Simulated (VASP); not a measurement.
Data:

```xyz
2
Lattice="0.0000 2.1950 2.1950 2.1950 0.0000 2.1950 2.1950 2.1950 0.0000" Properties=species:S:1:pos:R:3 pbc="T T T"
Nb     0.0000     0.0000     0.0000
N      2.1950     2.1950     2.1950
```

Calculation: r2SCAN meta-GGA, VASP's PBE PAW potentials (set 64) (plane waves; VASP). Numerical set-up: 520 eV cut-off, 13×13×13 Γ-centred mesh, first-order Methfessel-Paxton smearing of 0.10 eV, potentials Nb_sv N.

Question: The ions, cell shape and volume are relaxed. What does this cell relax into?

Answer: 
```xyz
2
Lattice="0.0000 2.2053 2.2053 2.2053 0.0000 2.2053 2.2053 2.2053 0.0000" Properties=species:S:1:pos:R:3 pbc="T T T"
Nb     0.0000     0.0000     0.0000
N      2.2053     2.2053     2.2053
```
Space group Fm-3m (225), at a tolerance of 0.03 Å.

Question: How do energy and volume change from the first to the last step?

Answer: The energy (σ→0) changes by -2.1 meV/atom and the volume by +1.4 %, in 3 ionic steps.

The compound is NbN in the rock salt structure, the cubic δ form, which competes with hexagonal ones. This run relaxes it. Symmetry was kept, so distortions that lower it aren't found. VASP warned that the highest band is occupied, so more bands are needed.
